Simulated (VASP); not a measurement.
An input for Quantum ESPRESSO's pw.x (written as the equivalent of a VASP run, and not itself run):

```
&CONTROL
  calculation = 'scf'
  pseudo_dir = './pseudo'
  outdir = './out'
  tprnfor = .true.
  tstress = .true.
/
&SYSTEM
  ibrav = 0
  nat = 2
  ntyp = 2
  ecutwfc = 84
  occupations = 'smearing'
  smearing = 'gaussian'
  degauss = 0.000735
  input_dft = 'pbe'
  noncolin = .true.
  lspinorb = .true.
/
&ELECTRONS
  conv_thr = 7.3e-08
  electron_maxstep = 100
/
ATOMIC_SPECIES
  Al 26.982 Al.upf
  As 74.922 As.upf
CELL_PARAMETERS angstrom
     0.0000000    2.8271160    2.8271160
     2.8271160    0.0000000    2.8271160
     2.8271160    2.8271160    0.0000000
ATOMIC_POSITIONS crystal
  Al   0.0000000  0.0000000  0.0000000
  As   0.7500000  0.7500000  0.7500000
K_POINTS automatic
  10 10 10 0 0 0
```

Problem. Write the VASP files for the same calculation (PBE+SOC).

Solution. Several could match; the one computed here: 
INCAR:
```
! general
SYSTEM       =AlAs
PREC         =Accurate
ENCUT        =300
LREAL        =.FALSE.   ! projection in real space or not
LASPH        =.TRUE.   ! aspherical one-centre terms

! electronic loop
EDIFF        =1E-6
NELM         =100   ! most electronic steps
ALGO         =Normal
LMAXMIX      =4

! smearing
ISMEAR       =0
SIGMA        =0.01   ! width (eV)

! functional
GGA          =PE   ! PBE
GGA_COMPAT   =.FALSE.

! spin
MAGMOM       =6*0.0
LSORBIT      =.TRUE.
LNONCOLLINEAR=.TRUE.

! ions
ISIF         =2

! output
LWAVE        =.FALSE.
LCHARG       =.FALSE.
LORBIT       =11   ! lm-projected
```

### KPOINTS
```
Automatic mesh
0
Gamma
10 10 10
0 0 0
```

File POSCAR:
```
AlAs
2.8271160
  0.0000000000   1.0000000000   1.0000000000
  1.0000000000   0.0000000000   1.0000000000
  1.0000000000   1.0000000000   0.0000000000
Al As
1 1
Cart
  0.0000000000   0.0000000000   0.0000000000
  1.5000000000   1.5000000000   1.5000000000
```

POTCAR, in this order: Al As (PBE.64 set). Program: vasp_ncl.

Limits of the translation: the potentials are each code's own (VASP's PAW set, PseudoDojo norm-conserving files, fully relativistic, in pw.x), so ENCUT and ecutwfc are chosen apart and not converted; conv_thr bounds pw.x's estimated SCF error, while EDIFF bounds the energy change between steps.

The structure comes from a computed database's AlAs entry; how it stands against other phases isn't given here. The cell was not relaxed at this level. The run is one of a series of settings (GGA_COMPAT = .FALSE., LNONCOLLINEAR = .TRUE., LSORBIT = .TRUE., MAGMOM = 0.0 0.0 0.0 0.0 0.0 0.0, program vasp_ncl against the base run), some of them coarse on purpose.
